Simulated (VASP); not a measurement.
Given:

```
Ru
1.0
    1.34486    -2.32936     0.00000
    1.34486     2.32936     0.00000
    0.00000     0.00000     4.24213
Ru
2
Direct
  0.33333   0.66667   0.25000
  0.66667   0.33333   0.75000
```

The numbers are results of PBEsol GGA, VASP's PBE PAW potentials (set 64) (plane waves; VASP), not measurements. Settings: 480 eV cut-off, 18×18×10 Γ-centred mesh, first-order Methfessel-Paxton smearing of 0.10 eV, potentials Ru_pv.

Each row applies one change to this cell, which was relaxed at other settings and keeps the small stress of the first row; at a fixed cut-off the stress holds a Pulay part, so it need not integrate to ΔE exactly. Stress is in GPa, positive when the cell is compressed.

| change | ΔE (meV/atom) | σxx | σyy | σzz | largest shear component, with its sign (GPa) | largest force (eV/Å) |
|---|---|---|---|---|---|---|
| none | 0.0 | 0.30 | 0.30 | 1.60 | 0.00 | 0.000 |
| atom 2 (Ru) moved by 0.020 Å along z | 1.4 | 0.35 | 0.35 | 1.74 | 0.00 | 0.285 |
| atom 2 (Ru) moved by -0.020 Å along z | 1.4 | 0.35 | 0.35 | 1.74 | 0.00 | 0.285 |
| atom 2 (Ru) moved by 0.040 Å along z | 5.7 | 0.50 | 0.50 | 2.17 | 0.00 | 0.571 |
| atom 2 (Ru) moved by -0.040 Å along z | 5.7 | 0.50 | 0.50 | 2.17 | 0.00 | 0.571 |
| atom 2 (Ru) moved by 0.070 Å along z | 17.5 | 0.94 | 0.94 | 3.36 | 0.00 | 1.002 |
| atom 2 (Ru) moved by -0.070 Å along z | 17.5 | 0.94 | 0.94 | 3.36 | 0.00 | 1.002 |
| atom 2 (Ru) moved by 0.100 Å along z | 35.8 | 1.59 | 1.59 | 5.21 | 0.00 | 1.438 |
| atom 2 (Ru) moved by -0.100 Å along z | 35.8 | 1.59 | 1.59 | 5.21 | 0.00 | 1.438 |
| atom 2 (Ru) moved by 0.140 Å along z | 70.6 | 2.76 | 2.76 | 8.85 | 0.00 | 2.037 |
| atom 2 (Ru) moved by -0.140 Å along z | 70.6 | 2.76 | 2.76 | 8.85 | 0.00 | 2.037 |
| atom 2 (Ru) moved by 0.180 Å along z | 117.6 | 4.36 | 4.36 | 13.73 | 0.00 | 2.655 |
| atom 2 (Ru) moved by -0.180 Å along z | 117.6 | 4.36 | 4.36 | 13.73 | 0.00 | 2.655 |

Failed runs are left out, and for metals the shear rows, which the mesh's noise covers.

The compound is Ru in the hcp structure.
